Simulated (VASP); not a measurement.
All values below come from PBE GGA, VASP's PBE PAW potentials (set 64) (plane waves; VASP 6.6.1).

Input for VASP

INCAR:
```
# general
SYSTEM  = TiTe2
PREC    = Accurate
ENCUT   = 300   # plane-wave cut-off (eV)
LREAL   = .FALSE.
LASPH   = .TRUE.   # aspherical one-centre terms

# electronic loop
EDIFF   = 1E-6   # SCF stop (eV)
NELM    = 100
ALGO    = Normal
LMAXMIX = 4

# smearing
ISMEAR  = -1   # Fermi-Dirac
SIGMA   = 0.136   # width (eV)

# functional
GGA     = PE   # PBE

# ions
ISIF    = 2

# output
LWAVE   = .FALSE.
LCHARG  = .FALSE.
```

### KPOINTS
```
Automatic mesh
0
Gamma
7 7 4
0.5 0.5 0.5
```

### POSCAR
```
TiTe2
6.718250
  0.5692271053   0.0000000000   0.0000000000
 -0.2846135526   0.4929651323   0.0000000000
  0.0000000000   0.0000000000   1.0000000000
Ti Te
1 2
Direct
 -0.0093070000  -0.0134060000   0.0046910000
  0.6579440000   0.3455240000   0.7404920000
  0.3513630000   0.6678820000   0.2548160000
```

POTCAR, in this order: Ti_sv Te (PBE.64 set). Program: vasp_std.

At this cut-off the stress carries a Pulay error, which pulls relaxed volumes low.

**Question.** Predict the energy per atom (σ→0), pressure, largest force.

**Answer.** 
```json
{
  "energy per atom (σ→0)": "-519.9 kJ/mol of atoms",
  "pressure": "-1.19 GPa",
  "largest_force": "0.00996 Ha/bohr"
}
```

OSZICAR:
```
...
DAV:  11    -0.162115544369E+02    0.95572E-02   -0.46685E-02 11752   0.150E+00    0.541E-01
DAV:  12    -0.162113348076E+02    0.21963E-03   -0.10912E-03 12392   0.218E-01    0.364E-01
DAV:  13    -0.162109166268E+02    0.41818E-03   -0.17218E-03 14208   0.237E-01    0.125E-01
DAV:  14    -0.162108862054E+02    0.30421E-04   -0.73281E-05 11448   0.604E-02    0.718E-02
DAV:  15    -0.162108708090E+02    0.15396E-04   -0.32509E-05 14032   0.352E-02    0.524E-02
DAV:  16    -0.162108627225E+02    0.80865E-05   -0.33986E-05 11984   0.382E-02    0.755E-03
DAV:  17    -0.162108620131E+02    0.70936E-06   -0.74741E-06  9432   0.135E-02
   1 F= -.16210862E+02 E0= -.16163969E+02  d E =-.937853E-01
```

The structure comes from a computed database's TiTe2 entry; how it stands against other phases isn't given here. The cell was not relaxed at this level, atoms are displaced from their ideal sites.
